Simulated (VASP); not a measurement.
Level of theory: PBE GGA, VASP's PBE PAW potentials (set 64) (plane waves; VASP).

Input for VASP

### INCAR
```
# general
SYSTEM =Rb
PREC   =Accurate
ENCUT  =400
LREAL  =.FALSE.
LASPH  =.TRUE.

# electronic loop
EDIFF  =1E-6
NELM   =100
ALGO   =Normal
IMIX   =4
AMIX   =1.0
BMIX   =1.0
LMAXMIX=4

# smearing
ISMEAR =1
SIGMA  =0.1

# functional
GGA    =PE

# ions
ISIF   =2

# output
LWAVE  =.FALSE.
LCHARG =.FALSE.
```

**POSCAR**
```
Rb
1.0
 -2.8713500000   2.8833540000   2.8512290000
  2.8713500000  -2.8833540000   2.8512290000
  2.8713500000   2.8833540000  -2.8512290000
Rb
1
Cart
  0.0000000000   0.0000000000   0.0000000000
```

### KPOINTS
```
K-points
0
gamma
  8 8 8
0 0 0
```

POTCAR, in this order: Rb_sv (PBE.64 set). Program: vasp_std.

Question: What does the run give for the energy per atom (σ→0), band gap (on the k-mesh)?

Answer: 
| Property | Value |
|---|---|
| energy per atom (σ→0) | -0.928 eV/atom |
| band gap (on the k-mesh) | none (metal, semimetal or under 0.01 eV) |

### OSZICAR
```
...
DAV:   4    -0.926592957407E+00   -0.50131E-01   -0.49907E-01  2328   0.465E+00
DAV:   5    -0.926914202569E+00   -0.32125E-03   -0.32124E-03  2440   0.287E-01    0.111E+00
DAV:   6    -0.928693148784E+00   -0.17789E-02   -0.12552E-02  2224   0.725E-01    0.582E-01
DAV:   7    -0.928993231266E+00   -0.30008E-03   -0.29138E-03  2248   0.399E-01    0.176E-01
DAV:   8    -0.928803124768E+00    0.19011E-03   -0.81042E-04  2224   0.208E-01    0.277E-02
DAV:   9    -0.928810666906E+00   -0.75421E-05   -0.31352E-05  2472   0.437E-02    0.454E-03
DAV:  10    -0.928810683682E+00   -0.16776E-07   -0.58841E-07  1912   0.588E-03
   1 F= -.92881068E+00 E0= -.92833571E+00  d E =-.142493E-02
```

The compound is Rb in the bcc structure. The cell was not relaxed at this level, and its lattice is slightly strained from cubic to body-centred orthorhombic. The run is one of a series of settings (AMIX = 1.0, BMIX = 1.0, IMIX = 4 against the base run), some of them coarse on purpose.
